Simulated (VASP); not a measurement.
# Gd2SeO2 (P-3m1) in VASP: single point with PBEsol+U

Aim: the single point of Gd2SeO2 with PBEsol+U.

Everything below comes from runs of VASP 6.6.1. Logs are shortened: lines on timing, memory, paths and dates and some standing lists are left out, and cuts for length are marked.

**1. The cell of the first run**

It takes space group P-3m1 (No. 164, trigonal). The conventional cell has a = 3.864 Å, b = 3.864 Å, c = 6.830 Å, α = 90.00°, β = 90.00°, γ = 120.00°. Within 3.0 Å of Gd (site symmetry 3m) lie 4 O at 2.30 to 2.31 Å and 3 Se at 2.98 Å. O (site symmetry 3m) has 4 Gd at 2.30 to 2.31 Å and 3 O at 2.82 Å within 3.0 Å. Within 3.9 Å of Se (site symmetry -3m) lie 6 Gd at 2.98 Å and 6 O at 3.39 Å and 6 Se at 3.86 Å.

**2. Single point, PBEsol+U, collinear spin, ferromagnetic start**

INCAR

```
ALGO     = Normal         # electronic algorithm
EDIFF    = 1E-6           # SCF threshold, eV
ENCUT    = 600            # plane-wave cutoff, eV
GGA      = PS             # functional
GGA_COMPAT= F            
ISIF     = 2              # what is computed and relaxed
ISMEAR   = 0              # smearing method
ISPIN    = 2              # spin polarisation
LASPH    = T              # aspherical terms in the spheres
LCHARG   = F              # write CHGCAR
LDAU     = T              # DFT+U
LDAUJ    = 0 0 0        
LDAUL    = 3 -1 -1        # shell
LDAUPRINT= 1            
LDAUTYPE = 2            
LDAUU    = 5 0 0          # U, eV
LMAXMIX  = 6              # l up to which the mixer works
LORBIT   = 11             # projections on sites
LREAL    = F              # projectors in reciprocal space
LWAVE    = F              # write WAVECAR
MAGMOM   = 7.54 7.54 0 0 0 # initial moments
NBANDS   = 39             # bands
NELM     = 200            # most SCF steps
PREC     = Accurate       # precision mode
SIGMA    = 0.02           # smearing width, eV
```

KPOINTS

```
k-points
0
Gamma
  9 9 4
```

POSCAR

```
Gd2SeO2
1.0
    3.8639036442      0.0000000000      0.0000000000
   -1.9319518221      3.3462387137      0.0000000000
    0.0000000000      0.0000000000      6.8296947318
Gd O Se
2 2 1
Direct
    0.3333333333      0.6666666667      0.2890824529
    0.6666666667      0.3333333333      0.7109175471
    0.3333333333      0.6666666667      0.6259216540
    0.6666666667      0.3333333333      0.3740783460
    0.0000000000      0.0000000000      0.0000000000
```

Potentials or basis: VASP PAW PBE potentials, release 64 (Gd, O, Se).

On the command line:

```bash
> cat potpaw_PBE.64/Gd/POTCAR potpaw_PBE.64/O/POTCAR potpaw_PBE.64/Se/POTCAR > POTCAR
> mpirun -np 1 vasp_std > vasp.out
```

OUTCAR:

```text
EDIFF = 1E-6
   ENCUT = 600
   GGA = PS
   ISIF = 2
   ISMEAR = 0
   ISPIN = 2
   LASPH = T
   LORBIT = 11
   LREAL = F
   NELM = 200
   PREC = Accurate

 ion  position               nearest neighbor table
   1  0.333  0.667  0.289-   3 2.30   4 2.31   4 2.31   4 2.31   5 2.98   5 2.98   5 2.98
   2  0.667  0.333  0.711-   4 2.30   3 2.31   3 2.31   3 2.31   5 2.98   5 2.98   5 2.98
   3  0.333  0.667  0.626-   1 2.30   2 2.31   2 2.31   2 2.31
   4  0.667  0.333  0.374-   2 2.30   1 2.31   1 2.31   1 2.31
   5  0.000  0.000  0.000-   1 2.98   2 2.98   2 2.98   1 2.98   2 2.98   1 2.98

  LATTYP: Found a hexagonal cell.
 ALAT       =     3.8639036442
 C/A-ratio  =     1.7675634179

  Lattice vectors:

 A1 = (   3.8639036442,   0.0000000000,   0.0000000000)
 A2 = (  -1.9319518221,   3.3462387137,   0.0000000000)
 A3 = (   0.0000000000,   0.0000000000,   6.8296947318)

Analysis of symmetry for initial positions (statically):
=====================================================================
 Subroutine PRICEL returns:
 Original cell was already a primitive cell.

 Routine SETGRP: Setting up the symmetry group for a
 hexagonal supercell.

 Subroutine GETGRP returns: Found 12 space group operations
 (whereof 12 operations were pure point group operations)
 out of a pool of 24 trial point group operations.

The static configuration has the point symmetry D_3d.

Analysis of symmetry for dynamics (positions and initial velocities):
=====================================================================
 Subroutine PRICEL returns:
 Original cell was already a primitive cell.

 Routine SETGRP: Setting up the symmetry group for a
 hexagonal supercell.

 Subroutine GETGRP returns: Found 12 space group operations
 (whereof 12 operations were pure point group operations)
[... 242 lines left out ...]
  o =  0.9923  v =  0.0000  0.0000  0.0000 -0.0000 -0.0000 -0.0000  1.0000  0.0000  0.0000  0.0000  0.0000  0.0000  0.0000  0.0000      0.0000  0.0000  0.0000  0.0000  0.0000  0.0000  0.0000  0.0000  0.0000  0.0000  0.0000  0.0000  0.0000  0.0000
  o =  0.9926  v = -0.0000  0.3321 -0.0000  0.0000 -0.9432  0.0000 -0.0000  0.0000  0.0000  0.0000  0.0000  0.0000  0.0000  0.0000      0.0000  0.0000  0.0000  0.0000  0.0000  0.0000  0.0000  0.0000  0.0000  0.0000  0.0000  0.0000  0.0000  0.0000
  o =  0.9926  v =  0.0000  0.0000  0.9432 -0.0000 -0.0000 -0.3321 -0.0000  0.0000  0.0000  0.0000  0.0000  0.0000  0.0000  0.0000      0.0000  0.0000  0.0000  0.0000  0.0000  0.0000  0.0000  0.0000  0.0000  0.0000  0.0000  0.0000  0.0000  0.0000
  o =  0.9957  v = -0.5627 -0.0000 -0.0000 -0.8267  0.0000 -0.0000  0.0000  0.0000  0.0000  0.0000  0.0000  0.0000  0.0000  0.0000      0.0000  0.0000  0.0000  0.0000  0.0000  0.0000  0.0000  0.0000  0.0000  0.0000  0.0000  0.0000  0.0000  0.0000

 number of electron      53.9999996 magnetization      13.9999953

 Free energy of the ion-electron system (eV)
  ---------------------------------------------------
  ext. energy  EPLUGINS =         0.00000000
  ---------------------------------------------------
  free energy    TOTEN  =       -53.31678932 eV

  energy without entropy =      -53.31678932  energy(sigma->0) =      -53.31678932

 E-fermi :   3.5117     XC(G=0): -10.9283

 val. band max:        3.3284511174   @ k =   0.0000   0.0000   0.5000
 cond. band min:       5.1877175732   @ k =   0.3333   0.3333   0.0000
 fundamental gap:      1.8592664558
 Fermi energy:         3.5117385012

 spin component 1

 k-point     1 :       0.0000    0.0000    0.0000
  band No.  band energies     occupation
      1     -40.6816      1.00000
      2     -40.6419      1.00000
      3     -18.7566      1.00000
      4     -18.0103      1.00000
      5     -18.0103      1.00000
      6     -17.9279      1.00000
[... 2009 lines left out ...]
     38       8.7894      0.00000
     39       9.2150      0.00000

 [... further k-points ...]

------------------------ aborting loop because EDIFF is reached ----------------------------------------

  FORCE on cell =-STRESS in cart. coord.  units (eV):
  Direction    XX          YY          ZZ          XY          YZ          ZX
  --------------------------------------------------------------------------------------
  -------------------------------------------------------------------------------------
  Total        0.0147627      0.0147627      0.0389680     -0.0000000      0.0000000      0.0000000
  in kB        0.2678503      0.2678503      0.7070233     -0.0000000      0.0000000      0.0000000
  external PRESSURE =       0.4142413 kB  Pullay stress =       0.0000000 kB

 VOLUME and BASIS-vectors are now :
 -----------------------------------------------------------------------------
  energy-cutoff  :      600.00
  volume of cell :       88.30
      direct lattice vectors                 reciprocal lattice vectors
     3.863903644  0.000000000  0.000000000     0.258805626  0.149421498  0.000000000
    -1.931951822  3.346238714  0.000000000     0.000000000  0.298842995  0.000000000
     0.000000000  0.000000000  6.829694732     0.000000000  0.000000000  0.146419429

 POSITION                                       TOTAL-FORCE (eV/Angst)
 -----------------------------------------------------------------------------------
     -0.00000      2.23083      1.97434         0.000000      0.000000     -0.012471
      1.93195      1.11541      4.85535        -0.000000     -0.000000      0.012471
     -0.00000      2.23083      4.27485        -0.000000      0.000000      0.006112
      1.93195      1.11541      2.55484         0.000000     -0.000000     -0.006112
      0.00000      0.00000      0.00000        -0.000000      0.000000      0.000000
 -----------------------------------------------------------------------------------
    total drift:                               -0.000000      0.000000      0.000000

  FREE ENERGIE OF THE ION-ELECTRON SYSTEM (eV)
  ---------------------------------------------------
  free  energy   TOTEN  =       -53.3167893211 eV

  energy  without entropy=      -53.3167893211  energy(sigma->0) =      -53.31678932

 total charge

# of ion       s       p       d       f       tot
--------------------------------------------------
    1        2.027   5.636   0.498   6.999  15.160
    2        2.027   5.636   0.498   6.999  15.160
    3        1.553   3.462   0.000   0.000   5.014
    4        1.553   3.462   0.000   0.000   5.014
    5        1.433   2.513   0.012   0.000   3.957
--------------------------------------------------
tot          8.593  20.708   1.008  13.998  44.307

 magnetization (x)

# of ion       s       p       d       f       tot
--------------------------------------------------
    1       -0.005  -0.078   0.043   6.885   6.846
    2       -0.005  -0.078   0.043   6.885   6.846
    3       -0.003  -0.031   0.000   0.000  -0.034
    4       -0.003  -0.031   0.000   0.000  -0.034
    5       -0.003  -0.026   0.001   0.000  -0.027
--------------------------------------------------
tot         -0.019  -0.243   0.087  13.771  13.596
```

OSZICAR:

```text
N       E                     dE             d eps       ncg     rms          rms(c)
DAV:   1     0.503670082042E+03    0.50367E+03   -0.21344E+04 10093   0.773E+03
DAV:   2     0.880233174695E+02   -0.41565E+03   -0.35072E+03 10790   0.744E+02
[... 27 lines left out ...]
DAV:  30    -0.533168406686E+02    0.21557E-03   -0.46807E-04 12352   0.315E-01    0.880E-01
DAV:  31    -0.533167453860E+02    0.95283E-04   -0.54857E-04 12665   0.318E-01    0.287E-01
DAV:  32    -0.533167852666E+02   -0.39881E-04   -0.44572E-04 12640   0.105E-01    0.311E-01
DAV:  33    -0.533167902310E+02   -0.49644E-05   -0.25035E-05 11002   0.424E-02    0.298E-01
DAV:  34    -0.533167884596E+02    0.17715E-05   -0.75069E-06  6624   0.443E-02    0.146E-01
DAV:  35    -0.533167893211E+02   -0.86155E-06   -0.20137E-06  6032   0.356E-02
   1 F= -.53316789E+02 E0= -.53316789E+02  d E =-.116787E-40  mag=    14.0000
```

Run time: 29 min. Hardware: 1 thread of Intel Xeon 8259CL, shared host; peak memory 0.49 GiB.

What came out:

```yaml
Free_energy: -53.3168 eV
Pressure: 0.0 GPa
Largest_force: 0.012 eV/Å
Band_gap_on_the_k_mesh: 1.86 eV (least direct gap 2.23 eV)
Net_moment: 14.00 μB per cell
Site_moments: Gd +6.85; O -0.03; Se -0.03 μB
Valence_electrons_inside_the_program's_atomic_spheres: Gd 15.16; O 5.01; Se 3.96
```

Forces on the atoms (eV/Å):
```
Gd   0.000  0.000 -0.012
Gd   0.000  0.000  0.012
O    0.000  0.000  0.006
O    0.000  0.000 -0.006
Se   0.000  0.000  0.000
```

Levels at points of the mesh, in eV from the valence-band top:
Spin up:
| k point | band 31 | band 32 | band 33 | band 34 | band 35 | band 36 | band 37 | band 38 |
| --- | --- | --- | --- | --- | --- | --- | --- | --- |
| (0.00, 0.00, 0.00) | -3.57 | -0.82 | -0.13 | -0.13 | 2.19 | 3.41 | 3.41 | 4.09 |
| (0.00, 0.00, 0.50) | -2.25 | -2.18 | 0.00 | 0.00 | 2.93 | 3.88 | 3.95 | 3.95 |
Spin down:
```
           k point  band 16  band 17  band 18  band 19  band 20  band 21  band 22  band 23  band 24  band 25
(0.00, 0.00, 0.00)    -3.63    -3.63    -0.97    -0.24    -0.24     2.10     3.81     3.81     3.87     4.12
(0.00, 0.00, 0.50)    -3.54    -2.41    -2.30    -0.15    -0.15     2.84     3.42     3.98     3.98     4.08
```

Eigenvalues of the final occupation matrices:
| site | spin | trace | eigenvalues |
| --- | --- | --- | --- |
| site 1 f | 1 | 6.95 | 0.99 0.99 0.99 0.99 0.99 0.99 1.00 |
| site 1 f | 2 | 0.06 | 0.01 0.01 0.01 0.01 0.01 0.01 0.02 |
| site 2 f | 1 | 6.95 | 0.99 0.99 0.99 0.99 0.99 0.99 1.00 |
| site 2 f | 2 | 0.06 | 0.01 0.01 0.01 0.01 0.01 0.01 0.02 |

Caveat: the PAW data sets were made with another functional, which shifts forces and pressure a little; spin-orbit coupling is left out, which moves the levels of the heavy elements. A k mesh can miss the band edges.
